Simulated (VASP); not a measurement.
Input:

```
Ba
1.0
   -2.56343     2.56343     2.51317
    2.56343    -2.56343     2.51317
    2.46290     2.46290    -2.51317
Ba
1
Direct
  0.00000   0.00000   0.00000
```

The numbers are results of PBE GGA, VASP's PBE PAW potentials (set 64) (plane waves; VASP 6.6.1), not measurements. Numerical set-up: 480 eV cut-off, 10×10×10 Γ-centred mesh, first-order Methfessel-Paxton smearing of 0.10 eV, potentials Ba_sv.

Unless said otherwise, spin-orbit coupling is left out, though it shifts the bands of the heavy elements here.

What does the run give for the energy per atom (σ→0), band gap (on the k-mesh) with the smallest direct gap where there is one?

```json
{
  "band gap (on the k-mesh)": "none (metal, semimetal or under 0.01 eV)",
  "energy per atom (σ→0)": "-183.6 kJ/mol-atom"
}
```

Total energies compare only between runs with the same potentials, cut-off and functional.

The compound is Ba in the bcc structure. This cell was strained or had an atom moved on purpose.
